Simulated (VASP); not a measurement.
```xyz
4
Lattice="3.5365 0.0000 0.0000 0.0000 3.5365 0.0000 0.0000 0.0000 3.5365" Properties=species:S:1:pos:R:3 pbc="T T T"
Ga     0.0000     0.0000     0.0000
Ni     1.7683     0.0000     1.7683
Ni     0.0000     1.7683     1.7683
Ni     1.7683     1.7683     0.0000
```

The numbers are results of PBE GGA, VASP's PBE PAW potentials (set 64) (plane waves; VASP), not measurements. Run with 400 eV cut-off, 7×7×7 Γ-centred mesh, first-order Methfessel-Paxton smearing of 0.10 eV, potentials Ga_d Ni.

The run has a spin-polarised start.

Question: Give the stress tensor in GPa (positive for a compressed cell).

Answer: 
```
7.57  0.00  0.00
0.00  7.57  0.00
0.00  0.00  7.57
```
The pressure is its mean diagonal, 7.57 GPa.

The structure comes from a computed database's GaNi3 entry (Pm-3m); how it stands against other phases isn't given here. The cell was not relaxed at this level.
